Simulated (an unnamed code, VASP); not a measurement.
## TaC (TaC strained to the junction's net) in two plane-wave programs

Wanted: the spread between two codes on one cell, functional and k mesh. The cell is generated by rule, not measured, and may not be a known phase. The structure shown is the end of the unnamed-code relaxation below.

Program: the unnamed code. Level of theory: plane waves, with VASP 6.6.1 beside it; PBE with D3(BJ). Results are calculated unless marked as measured.

## 1. The starting structure

The structure is trigonal, space group R-3m (No. 166). Conventional cell: a = 3.203 Å, b = 3.203 Å, c = 7.595 Å, α = 90.00°, β = 90.00°, γ = 120.00°. Nearest to Ta lie 6 C at 2.24 Å. Nearest to C lie 6 Ta at 2.24 Å. Farther neighbours are not listed.

## 2. The unnamed code: relaxation, PBE with D3(BJ)

The unnamed code runs on its default PAW (the set named soft_2) files.

This run makes the geometry at which the two programs are then compared.

Contents of input.yaml:

```yaml
crystal:
  lattice:
    - [3.203, 0.0, 0.0]
    - [-1.6015, 2.7738793683, 0.0]
    - [0.0, 0.0, 7.6992979982]
  atoms:
    - { symbol: Ta, position: [0.0, 0.0, 0.0] }
    - { symbol: C, position: [0.3333333333, 0.6666666667, 0.1666666667] }
    - { symbol: Ta, position: [0.6666666667, 0.3333333333, 0.3333333333] }
    - { symbol: C, position: [0.0, 0.0, 0.5] }
    - { symbol: Ta, position: [0.3333333333, 0.6666666667, 0.6666666667] }
    - { symbol: C, position: [0.6666666667, 0.3333333333, 0.8333333333] }
kpoints:
  mp_grid: { grid: [12, 12, 4] }
scf:
  occupations: { method: fermi_dirac, width: 0.1 }
  max_iter: 150
hamiltonian:
  xc: pbe
  dispersion: d3bj
relax:
  f_tol: 0.01
  max_steps: 40
  cell: { fix: [a, b, angles] }
```

The run is started by

```bash
dft run input.yaml --threads 4 --pin off --max-ram 10240MiB --backend cpu --events-out ev --progress --plain --runs-dir out
```

Numbers of over 12 decimals in the logs are rounded to 6 here.

The log of the run:

```text
Engine: dft, aarch64-unknown-linux-gnu
Pseudopotentials: kind: paw
Pseudopotential: Ta, paw, valence charge 13, recommended cutoff 420 eV (normal), Ta.paw
Pseudopotential: C, paw, valence charge 4, recommended cutoff 420 eV (normal), C.paw
Functional definition: PBE
  parameter kappa = 0.804
  parameter beta = 0.066725
  exchange = pbe_x(kappa = kappa, mu = beta*pi^2/3)
  correlation = pbe_c(beta = beta)
Crystal: 6 atoms, lattice volume = 68.406 Å³
Basis set: ecut = 420 eV, 1345 PW (Γ), exchange–correlation on 48×48×108 points (8 copies of the dense FFT grid, shifted against one another)
Bands: 32, of which v1, the nominal top of the filled ones, is band 26 counted from 1 (25 counted from 0)
Symmetry: 36 space group operations
Space group: R-3m (ITA 166), of the structure as read, at distance tolerance 4.1e-5 Å
k-points: 69 of 576
Non-local potential: Ta, projectors of the file, l = 0: 3, l = 1: 2, l = 2: 2, l = 3: 1
Non-local potential: C, projectors of the file, l = 0: 2, l = 1: 2, l = 2: 1
PAW form: soft (Blöchl's): semilocal exchange-correlation on the pseudo side does not see the compensation charge
PAW one-centre angular grid: Ta, 590 points (default); XC on 64 Gauss nodes
PAW one-centre angular grid: C, 110 points (default); XC on 64 Gauss nodes
Initial density: superposition of atomic densities (neutral atoms: chi_scale 0, normalization atom), corrected by the library's trained network
Initial wavefunctions: pseudopotential atomic-orbital guess
Functional: x = pbe(κ = 0.804, μ = 0.219515), c = pbe(β = 0.066725)
SCF iter   1: F=—  HF=-30555.828973 eV  |F-HF|=—  |Δ(HF+E_count)|=         —  Δρ=2.16e-3  dr2=3.05e-3  ethr=1.77e-3  ⟨swp⟩=5.2  Hψ=8995  notcnv=0
preconditioner: auto → Kerker (q_TF=auto, 2.598 Å⁻¹)  [metal: Δε(μ)=0.020 eV  Ē_g=8.201 eV  σ=0.100 eV  W_gap=0.05  n_scr=24 (ndim 8)  ℏωp=23.3 eV  f_vac=0.000  D(μ)=1.74/eV (n_scr^D=4)]
SCF iter   2: F=—  HF=-30555.828309 eV  |F-HF|=—  |Δ(HF+E_count)|=   6.63e-4  Δρ=1.02e-3  dr2=3.90e-4  ethr=5.98e-6  ⟨swp⟩=2.0  Hψ=4335  notcnv=0
SCF iter   3: F=—  HF=-30555.828519 eV  |F-HF|=—  |Δ(HF+E_count)|=   2.10e-4  Δρ=3.64e-4  dr2=4.02e-5  ethr=7.64e-7  ⟨swp⟩=2.0  Hψ=3083  notcnv=0
SCF iter   4: F=—  HF=-30555.828591 eV  |F-HF|=—  |Δ(HF+E_count)|=   7.19e-5  Δρ=5.52e-5  dr2=1.99e-6  ethr=7.88e-8  ⟨swp⟩=2.1  Hψ=2903  notcnv=0
iter 5 did not close the SCF: its close was put off for the readings that it lacked (scf_convergence_deferred on its scf_iter line)
SCF iter   5: F=-30555.828591 eV  HF=-30555.828591 eV  |F-HF|=2.92e-8  |Δ(HF+E_count)|=   2.39e-7  Δρ=1.55e-5  dr2=9.39e-8  ethr=3.91e-9  ⟨swp⟩=2.0  Hψ=3095  notcnv=0
SCF iter   6: F=-30555.828591 eV  HF=-30555.828591 eV  |F-HF|=4.01e-9  |Δ(HF+E_count)|=   4.56e-9  Δρ=4.11e-6  dr2=7.31e-9  ethr=1.84e-10  ⟨swp⟩=2.5  Hψ=6937  notcnv=0
SCF 1 converged in 6 iterations: F = -30555.828591 eV  dr2 = 7.31e-9
  greatest PAW one-centre occupation: 0.999 electrons in one spin orbital (limit 2), on the Ta atom at site 4 (counted from 0), in its partial waves of l = 0
relax step   1: F+E_penalty+E_count = -30555.82859126 eV  Δ(F+E_penalty+E_count) = +0.000e0 eV  max|allowed force component| = 1.121e-26 eV/Å  Δτ_max = 0.0000 Å  P = -11.864 GPa  Ω = 68.406 Å³  fix = [a, b, alpha, beta, gamma]  reactions: a -14.070, b -14.070 GPa  (6 SCF iters, dr2 threshold 1.00e-7 eV, accepted)
[...]
relax step   3: F+E_penalty+E_count = -30555.85185673 eV  Δ(F+E_penalty+E_count) = -2.327e-2 eV  max|allowed force component| = 1.843e-27 eV/Å  Δτ_max = 0.0000 Å  P = -7.892 GPa  Ω = 67.511 Å³  energy of the carried Pulay correction = +1.611e-3 eV  fix = [a, b, alpha, beta, gamma]  reactions: a -11.718, b -11.718 GPa  (7 SCF iters, accepted)
[...]
relax step   4: F+E_penalty+E_count = -30555.85193210 eV  Δ(F+E_penalty+E_count) = -7.537e-5 eV  max|allowed force component| = 1.210e-26 eV/Å  Δτ_max = 0.0000 Å  P = -7.756 GPa  Ω = 67.482 Å³  energy of the carried Pulay correction = +1.665e-3 eV  fix = [a, b, alpha, beta, gamma]  reactions: a -11.636, b -11.636 GPa  (3 SCF iters, dr2 threshold 1.43e-7 eV, accepted)
[...]
relax step   5: F+E_penalty+E_count = -30555.85038783 eV  Δ(F+E_penalty+E_count) = +1.544e-3 eV  max|allowed force component| = 9.010e-28 eV/Å  Δτ_max = 0.0000 Å  P = -7.783 GPa  Ω = 67.482 Å³  fix = [a, b, alpha, beta, gamma]  reactions: a -11.650, b -11.650 GPa  stress off target by 5.01e-2 GPa on what of the cell is left free  SCF on the basis re-selected at this cell (its energy is not comparable with the rows above)  (5 SCF iters)
[...]
relax step   6: F+E_penalty+E_count = -30555.85040003 eV  Δ(F+E_penalty+E_count) = -1.220e-5 eV  max|allowed force component| = 5.672e-27 eV/Å  Δτ_max = 0.0000 Å  P = -7.755 GPa  Ω = 67.476 Å³  energy of the carried Pulay correction = +1.126e-5 eV  fix = [a, b, alpha, beta, gamma]  reactions: a -11.633, b -11.633 GPa  (3 SCF iters, dr2 threshold 6.27e-9 eV, accepted)
[...]
relax step   7: F+E_penalty+E_count = -30555.85039618 eV  Δ(F+E_penalty+E_count) = +3.853e-6 eV  max|allowed force component| = 3.016e-27 eV/Å  Δτ_max = 0.0000 Å  P = -7.755 GPa  Ω = 67.476 Å³  fix = [a, b, alpha, beta, gamma]  reactions: a -11.633, b -11.633 GPa  stress off target by 1.37e-4 GPa on what of the cell is left free  SCF on the basis re-selected at this cell (its energy is not comparable with the rows above)  (4 SCF iters)
basis re-selected at this cell: Δ(F+E_penalty+E_count) = +3.853e-6 eV, ΔP = -0.000 GPa vs the last step (what re-selecting the basis moved, of the pressure what is left beyond the Pulay correction that the steps carried, after the strain that the cell walked since its last selection, with what the two solves' SCF thresholds leave and, on support functions, any second-order correction that the steps lacked; it is no m [...]
SCF converged after 4 iterations
Free energy (F): -30555.850396 eV
Harris-Foulkes:  -30555.850396 eV  (|F-HF|=2.18e-11)
Internal energy: -30555.791332 eV  (E = F + TS)
E sigma→0 (E₀):  -30555.820864 eV
Entropy (-TS):   -0.059064 eV (-9.844 meV/atom)
Fermi energy:    19.650819 eV
--- Per-component energies (eV) ---
  E_band       = -210.686241
  E_kinetic    = 1367.737895
  E_local      = -1689.540810  (includes V_loc(G=0)·N_el)
  E_nonlocal   = 122.259661
  E_hartree    = 572.132340
  E_xc         = -803.402197
  E_vxc        = -796.046820  (∫ρ·V_xc dr)
  E_paw        = -25487.340218  (= ΣΔE_a)
  E_vpaw       = -359.361226  (= ΣTr[D̂ρ^β])
  E_aug_tail   = 0.000448  (compensation charges beyond the density's cutoff)
  E_ewald      = -4634.927954
  E_disp       = -2.710497  (pairwise vdW)
  E_smearing   = -0.059064  (= −TS)
  E_closure    = 0.000000  (closes the sum)
  Σ components = -30555.850396   (vs F -30555.850396, Δ=0.00e0)
--- Forces (eV/Å), atoms counted from 1 ---
  atom   1  Ta     0.00000000     0.00000000     0.00000000
  atom   2  C     -0.00000000     0.00000000     0.00000000
  atom   3  Ta    -0.00000000     0.00000000    -0.00000000
  atom   4  C     -0.00000000     0.00000000     0.00000000
  atom   5  Ta    -0.00000000    -0.00000000     0.00000000
  atom   6  C      0.00000000     0.00000000     0.00000000
  max |Σ_I F_I| component: 8.65e-28 eV/Å
--- Stress (GPa, compression-positive) ---
      -11.633094       0.000000       0.000000
        0.000000     -11.633094      -0.000000
        0.000000      -0.000000      -0.000137
  P = ⅓ Tr σ = -7.7554 GPa (-77.554 kbar)
--- Relaxed structure (5 steps of the walk, 4 accepted, 2 SCFs on fresh bases) ---
  F+E_penalty+E_count = -30555.85039618 eV   max|allowed force component| = 3.016e-27 eV/Å   (the final SCF, on the basis selected at the relaxed cell)
  cell:  # Å, volume = 67.4757 Å³
    - [3.203000, 0, 0]
    - [-1.601500, 2.773879, 0]
    - [0, 0, 7.594565]
  atoms:
    - { symbol: Ta, position: [0, 0, 0] }
    - { symbol: C, position: [0.333333, 0.666667, 0.166667] }
    - { symbol: Ta, position: [0.666667, 0.333333, 0.333333] }
    - { symbol: C, position: [0, 0, 0.500000] }
    - { symbol: Ta, position: [0.333333, 0.666667, 0.666667] }
    - { symbol: C, position: [0.666667, 0.333333, 0.833333] }
```

The job ended after 12 s (4 threads of Arm Neoverse V1, shared host; peak memory 0.48 GiB).

The column dr2 measures how far the density is from self-consistency, as an energy; F and HF (Harris–Foulkes) agree once it is small.

## 3. VASP: single point, PBE with D3(BJ)

The same cell, functional, mesh and smearing now go to VASP, with its own data sets.

Lines of VASP's logs that name or quote its potential files are left out.

Contents of INCAR:

```
SYSTEM = TaC
PREC = Accurate
ENCUT = 600
EDIFF = 1E-06
NELM = 120
ISMEAR = -1
SIGMA = 0.1
LREAL = .FALSE.
ALGO = Normal
GGA = PE
IVDW = 12
NBANDS = 28
LASPH = .TRUE.
LORBIT = 11
LWAVE = .FALSE.
LCHARG = .FALSE.
ISIF = 2
GGA_COMPAT = .FALSE.
KPAR = 2
```

Contents of POSCAR:

```
TaC
1.0
    3.2030000000      0.0000000000      0.0000000000
   -1.6015000000      2.7738793683      0.0000000000
    0.0000000000      0.0000000000      7.5945645016
Ta C
3 3
Direct
    0.0000000000      0.0000000000      0.0000000000
    0.6666666667      0.3333333333      0.3333333333
    0.3333333333      0.6666666667      0.6666666667
    0.3333333333      0.6666666667      0.1666666667
    0.0000000000      0.0000000000      0.5000000000
    0.6666666667      0.3333333333      0.8333333333
```

Contents of KPOINTS:

```
Automatic mesh
0
Gamma
12 12 4
0 0 0
```

Potentials, in the order of the species: Ta_pv and C (PBE family, release 64).

The run is started by

```bash
mpirun -np 2 vasp_std
```

The log of the run:

```text
[banner, memory and clock lines left out]
running    2 mpi-ranks, on    1 nodes
 distrk:  each k-point on    1 cores,    2 groups
 distr:  one band on    1 cores,    1 groups

 POSCAR found type information on POSCAR TaC
 POSCAR found :  2 types and       6 ions
 LDA part: xc-table for (Slater+PW92), standard interpolation
 POSCAR, INCAR and KPOINTS ok, starting setup
 FFT: planning ... GRIDC
 FFT: planning ... GRID_SOFT
 FFT: planning ... GRID
 WAVECAR not read
 entering main loop
       N       E                     dE             d eps       ncg     rms          rms(c)
DAV:   1     0.415745733077E+03    0.41575E+03   -0.26462E+04  3864   0.183E+03
DAV:   2    -0.535733873928E+02   -0.46932E+03   -0.45873E+03  4460   0.490E+02
DAV:   3    -0.765732787643E+02   -0.23000E+02   -0.22394E+02  4868   0.953E+01
DAV:   4    -0.770420818180E+02   -0.46880E+00   -0.46200E+00  4972   0.125E+01
DAV:   5    -0.770517058181E+02   -0.96240E-02   -0.95716E-02  4980   0.144E+00    0.412E+01
DAV:   6    -0.667869017807E+02    0.10265E+02   -0.60557E+01  4576   0.377E+01    0.165E+01
DAV:   7    -0.666406974303E+02    0.14620E+00   -0.18078E+00  4620   0.745E+00    0.786E+00
DAV:   8    -0.665986564887E+02    0.42041E-01   -0.13767E-01  4556   0.233E+00    0.594E-01
DAV:   9    -0.665954156063E+02    0.32409E-02   -0.40443E-02  5320   0.819E-01    0.237E-01
DAV:  10    -0.665948179972E+02    0.59761E-03   -0.92652E-03  4816   0.564E-01    0.896E-02
DAV:  11    -0.665947001581E+02    0.11784E-03   -0.39259E-04  4992   0.125E-01    0.316E-02
DAV:  12    -0.665946813302E+02    0.18828E-04   -0.17050E-04  4932   0.701E-02    0.125E-02
DAV:  13    -0.665946799135E+02    0.14167E-05   -0.69461E-06  4344   0.161E-02    0.295E-03
DAV:  14    -0.665946798194E+02    0.94143E-07   -0.24107E-07  2676   0.397E-03
   1 F= -.69304337E+02 E0= -.69274796E+02  d E =-.590805E-01
```

OUTCAR, selected parts (step 3):

```text
ion  position               nearest neighbor table
   1  0.000  0.000  0.000-   4 2.24   6 2.24   4 2.24   6 2.24   6 2.24   4 2.24   2 3.14   3 3.14
                             3 3.14   2 3.14   3 3.14   2 3.14
   2  0.667  0.333  0.333-   4 2.24   4 2.24   5 2.24   4 2.24   5 2.24   5 2.24   1 3.14   1 3.14
                             1 3.14   3 3.14   3 3.14   3 3.14
   3  0.333  0.667  0.667-   6 2.24   6 2.24   5 2.24   6 2.24   5 2.24   5 2.24   1 3.14   1 3.14
                             1 3.14   2 3.14   2 3.14   2 3.14
   4  0.333  0.667  0.167-   2 2.24   2 2.24   1 2.24   2 2.24   1 2.24   1 2.24
   5  0.000  0.000  0.500-   2 2.24   3 2.24   3 2.24   2 2.24   2 2.24   3 2.24
   6  0.667  0.333  0.833-   3 2.24   3 2.24   1 2.24   3 2.24   1 2.24   1 2.24

  LATTYP: Found a hexagonal cell.
 ALAT       =     3.2030000000
 C/A-ratio  =     2.3710785206

 Subroutine GETGRP returns: Found 12 space group operations
 (whereof 12 operations were pure point group operations)

The static configuration has the point symmetry D_3d.

 Found     69 irreducible k-points:

   k-points           NKPTS =     69   k-points in BZ     NKDIM =     69   number of bands    NBANDS=     28

   dimension x,y,z NGX =    28 NGY =   28 NGZ =   64
   dimension x,y,z NGXF=    56 NGYF=   56 NGZF=  128

   ENCUT  =  600.0 eV  44.10 Ry    6.64 a.u.   6.40  6.40 15.17*2*pi/ulx,y,z

   NELECT =      45.0000    total number of electrons

 k-points in reciprocal lattice and weights: Automatic mesh
   0.00000000  0.00000000  0.00000000       0.002
   0.08333333 -0.00000000  0.00000000       0.010
   0.16666667  0.00000000  0.00000000       0.010
   0.25000000  0.00000000  0.00000000       0.010
   0.33333333  0.00000000  0.00000000       0.010
   0.41666667 -0.00000000  0.00000000       0.010
   0.50000000  0.00000000  0.00000000       0.005
   0.08333333  0.08333333  0.00000000       0.010
   0.16666667  0.08333333  0.00000000       0.021
[...]
0.33333333  0.25000000  0.50000000       0.021
   0.33333333  0.33333333  0.50000000       0.003

 average (electrostatic) potential at core
       1 -35.4950       2 -35.4950       3 -35.4950       4 -46.8758       5 -46.8758
       6 -46.8758

 E-fermi :   8.2204

 k-point     1 :       0.0000    0.0000    0.0000
  band No.  band energies     occupation
    ...
     20       6.7503      2.00000
     21       7.2309      1.99990
     22       7.6765      1.99135
     23       7.6765      1.99135
     24       7.9187      1.90663
     25       8.8734      0.00291
     26       8.8734      0.00291
     27       9.6171      0.00000
     28       9.6173      0.00000

 k-point     2 :       0.0833   -0.0000    0.0000
  band No.  band energies     occupation
    ...
     20       6.3030      2.00000
     21       6.5338      2.00000
     22       7.3174      1.99976
     23       7.7439      1.98310
     24       8.3136      0.56495
     25       8.5678      0.06012
     26       9.1647      0.00016
     27       9.5242      0.00000
     28       9.5666      0.00000

 k-point     3 :       0.1667    0.0000    0.0000
  band No.  band energies     occupation
    ...
     20       5.3613      2.00000
     21       5.4805      2.00000
     22       7.4558      1.99904
     23       7.5993      1.99599
     24       8.2041      1.08113
     25       9.0036      0.00079
     26       9.0257      0.00064
     27      10.1037      0.00000
     28      10.8352      0.00000

 Edisp (eV)   -2.70966

  Total      -4.65103    -4.65103     0.23365     0.00000     0.00000     0.00000
  in kB    -110.43649  -110.43649     5.54791     0.00000     0.00000     0.00000
  external pressure =      -71.78 kB  Pullay stress =        0.00 kB

  energy-cutoff  :      600.00
  volume of cell :       67.48
      direct lattice vectors                 reciprocal lattice vectors
     3.203000000  0.000000000  0.000000000     0.312207306  0.180252972  0.000000000
    -1.601500000  2.773879368  0.000000000     0.000000000  0.360505944  0.000000000
     0.000000000  0.000000000  7.594564502     0.000000000  0.000000000  0.131673120

 POSITION                                       TOTAL-FORCE (eV/Angst)
 -----------------------------------------------------------------------------------
      0.00000      0.00000      0.00000        -0.000000     -0.000000     -0.000000
      1.60150      0.92463      2.53152         0.000000      0.000000      0.000000
     -0.00000      1.84925      5.06304         0.000000     -0.000000     -0.000000
     -0.00000      1.84925      1.26576         0.000000     -0.000000     -0.000000
      0.00000      0.00000      3.79728         0.000000     -0.000000     -0.000000
      1.60150      0.92463      6.32880        -0.000000     -0.000000      0.000000
 -----------------------------------------------------------------------------------
    total drift:                               -0.000000      0.000000      0.000000

  FREE ENERGIE OF THE ION-ELECTRON SYSTEM (eV)
  ---------------------------------------------------
  free  energy   TOTEN  =       -69.3043365685 eV

  energy  without entropy=      -69.2452560930  energy(sigma->0) =      -69.27479633

 total charge
# of ion       s       p       d       tot
------------------------------------------
    1        0.298   6.263   2.362   8.923
    2        0.298   6.263   2.362   8.923
    3        0.298   6.263   2.362   8.923
    4        0.861   1.573   0.000   2.434
    5        0.861   1.573   0.000   2.434
    6        0.861   1.573   0.000   2.434
--------------------------------------------------
tot          3.478  23.507   7.087  34.072

[... 3 further parts left out ...]
```

Dispersion corrections of this kind ignore metallic screening and tend to overbind metals.

## 4. Differences

Known differences besides the potentials themselves: the data sets hold 51 valence electrons in the unnamed code (on its default PAW (the set named soft_2) files) and 45 in VASP; the cutoff is 420 eV in the unnamed code and 600 eV in VASP; the unnamed code's pressure holds a Pulay correction, VASP's none. Total energies have different zeros and are not compared.

Both answers:

| quantity | unnamed code | VASP | difference |
| --- | --- | --- | --- |
| pressure (GPa) | -7.76 | -7.18 | -0.58 |

## 5. Results

| Item | Value |
| --- | --- |
| difference in pressure (single point, PBE with D3(BJ)) | -0.58 GPa |

What this shows: The difference in pressure is -0.58 GPa (single point, PBE with D3(BJ)), within the 1 GPa picked in this series as the mark of a large difference. The data sets hold unlike numbers of valence electrons (51 in the unnamed code and 45 in VASP), so part of the differences may come from the potentials. How closely two codes agree says nothing of how well the functional describes the real material.

[Lines on the potential files, build, host, timing and source positions are cut from VASP's logs without a mark.]

[Logs are printed without paths, hosts, clocks, repeated set-up lines and the standing remarks that a program may print on its own settings, such as how far it seeks lower states.]

[Hosts, paths, dates, database ids (printed as entryN), source tags and the programs' standing remarks are cut or masked in the printed files.]

[VASP runs that did not converge can be left out without a line of their own.]
